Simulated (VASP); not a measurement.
Data:

```
CELL_PARAMETERS angstrom
      0.00000     3.17496     3.17496
      3.17496     0.00000     3.17496
      3.17496     3.17496     0.00000
ATOMIC_POSITIONS crystal
  K  0.25000 0.25000 0.25000
  K  0.75000 0.75000 0.75000
  O  0.00000 0.00000 0.00000
```

Computed with PBEsol GGA, VASP's PBE PAW potentials (set 64) (plane waves; VASP). Settings: 520 eV cut-off, Gaussian smearing of 0.050 eV, potentials K_sv O.

Question: Predict the band gap (along the path) with the smallest direct gap where there is one.

Answer: 
```yaml
band gap (along the path): 1.84 eV
smallest direct gap (along the path): 2.38 eV
```

The compound is K2O in the antifluorite structure. It was relaxed first.
